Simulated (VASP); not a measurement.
```xyz
2
Lattice="2.9273 0.0000 0.0000 0.0000 2.9273 0.0000 0.0000 0.0000 2.9273" Properties=species:S:1:pos:R:3 pbc="T T T"
Ti     0.0000     0.0000     0.0000
Co     1.4637     1.4637     1.4637
```

Calculation: PBEsol GGA, VASP's PBE PAW potentials (set 64) (plane waves; VASP). Settings: 480 eV cut-off, 16×16×16 Γ-centred mesh, first-order Methfessel-Paxton smearing of 0.10 eV, potentials Ti_sv Co.

Each row applies one change to this cell, which was relaxed at other settings and keeps the small stress of the first row; at a fixed cut-off the stress holds a Pulay part, so it need not integrate to ΔE exactly. Stress is in GPa, positive when the cell is compressed.

```
change                             ΔE (meV/atom)    σxx    σyy    σzz  largest shear component, with its sign (GPa)  largest force (eV/Å)
---------------------------------  -------------  -----  -----  -----  --------------------------------------------  --------------------
none                                         0.0   0.55   0.55   0.55                                          0.00                 0.000
uniaxial strain of +0.5 % along z           -0.1  -0.42  -0.42  -0.34                                          0.00                 0.000
uniaxial strain of -0.5 % along z            0.4   1.62   1.62   1.51                                          0.00                 0.000
uniaxial strain of +1.0 % along z            0.1  -1.36  -1.36  -1.31                                          0.00                 0.000
uniaxial strain of -1.0 % along z            1.2   2.67   2.67   2.49                                          0.00                 0.000
uniaxial strain of +1.5 % along z            0.7  -2.25  -2.25  -2.35                                          0.00                 0.000
uniaxial strain of -1.5 % along z            2.4   3.72   3.72   3.55                                          0.00                 0.000
uniaxial strain of +2.0 % along z            1.7  -3.06  -3.06  -3.47                                          0.00                 0.000
uniaxial strain of -2.0 % along z            3.9   4.72   4.72   4.71                                          0.00                 0.000
uniaxial strain of +2.5 % along z              …      …      …      …                                             …                     …
uniaxial strain of -2.5 % along z            6.0   5.73   5.73   6.01                                          0.00                 0.000
uniaxial strain of +3.0 % along z              …      …      …      …                                             …                     …
uniaxial strain of -3.0 % along z            8.7   6.73   6.73   7.42                                          0.00                 0.000
```

Q: What belongs in the gaps?

A: 
- uniaxial strain of +2.5 % along z, ΔE (meV/atom): 3.3
- uniaxial strain of +2.5 % along z, σxx: -3.80
- uniaxial strain of +2.5 % along z, σyy: -3.80
- uniaxial strain of +2.5 % along z, σzz: -4.65
- uniaxial strain of +2.5 % along z, largest shear component, with its sign (GPa): 0.00
- uniaxial strain of +2.5 % along z, largest force (eV/Å): 0.000
- uniaxial strain of +3.0 % along z, ΔE (meV/atom): 5.3
- uniaxial strain of +3.0 % along z, σxx: -4.51
- uniaxial strain of +3.0 % along z, σyy: -4.51
- uniaxial strain of +3.0 % along z, σzz: -5.85
- uniaxial strain of +3.0 % along z, largest shear component, with its sign (GPa): 0.00
- uniaxial strain of +3.0 % along z, largest force (eV/Å): 0.000

Failed runs are left out, and for metals the shear rows, which the mesh's noise covers.

The compound is TiCo in the CsCl type structure. Up to ±1 % strain σxx changes more than σzz (C12 > C11), so at these settings the cubic cell is held by symmetry and is unstable against tetragonal shear. That small difference is itself a shear response, which in a metal is sensitive to mesh and smearing; with one mesh and one smearing it does not show that real TiCo is unstable. The run is not spin-polarised, so no magnetic state was tried. The electron count is odd and the run is not spin-polarised, which forces a metal.
